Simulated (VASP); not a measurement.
```yaml
crystal:
  lattice:
    - [0.00000, 1.88737, 1.88737]
    - [1.88737, 0.00000, 1.88737]
    - [1.88737, 1.88737, 0.00000]
  atoms:
    - { symbol: Rh, position: [0.00000, 0.00000, 0.00000] }
```

Method: PBEsol GGA, VASP's PBE PAW potentials (set 64) (plane waves; VASP). Settings: 480 eV cut-off, 20×20×20 Γ-centred mesh, first-order Methfessel-Paxton smearing of 0.10 eV, potentials Rh_pv.

Stress in GPa, positive for a compressed cell; the cube axes lie along x, y and z, and the ions stay on their sites.

```json
[
 {"strain": "none", "σxx": "1.15", "σyy": "1.15", "σzz": "1.15"},
 {"strain": "εxx = +0.5 %, εyy = +0.5 %", "σxx": "-2.20", "σyy": "-2.20", "σzz": "-0.95"},
 {"strain": "εxx = -0.5 %, εyy = -0.5 %", "σxx": "4.71", "σyy": "4.71", "σzz": "3.34"},
 {"strain": "εxx = +1.0 %, εyy = +1.0 %", "σxx": "-5.36", "σyy": "-5.36", "σzz": "-2.93"},
 {"strain": "εxx = -1.0 %, εyy = -1.0 %", "σxx": "8.51", "σyy": "8.51", "σzz": "5.64"},
 {"strain": "εxx = +1.5 %, εyy = +1.5 %", "σxx": "-8.33", "σyy": "-8.33", "σzz": "-4.80"},
 {"strain": "εxx = -1.5 %, εyy = -1.5 %", "σxx": "12.53", "σyy": "12.53", "σzz": "8.06"},
 {"strain": "εxx = +2.0 %, εyy = +2.0 %", "σxx": "-11.13", "σyy": "-11.13", "σzz": "-6.56"},
 {"strain": "εxx = -2.0 %, εyy = -2.0 %", "σxx": "16.80", "σyy": "16.80", "σzz": "10.61"}
]
```

Fit C11 and C12 to these rows, and predict the stress for εxx = +3.0 %, εyy = +3.0 %.

Least squares on Δσ_i = −C11 ε_i − C12 (ε_j + ε_k) over all components shown gives C11 = 482 GPa and C12 = 214 GPa, and so σxx, σyy, σzz = -19.75, -19.75, -11.72 GPa. The run gave -16.22, -16.22, -9.81 GPa; the difference holds the non-linear terms and numerical noise.

Left out are shears, moved atoms, failed runs and, from the fit, strains over 2.5 %.

The compound is Rh in the fcc structure.
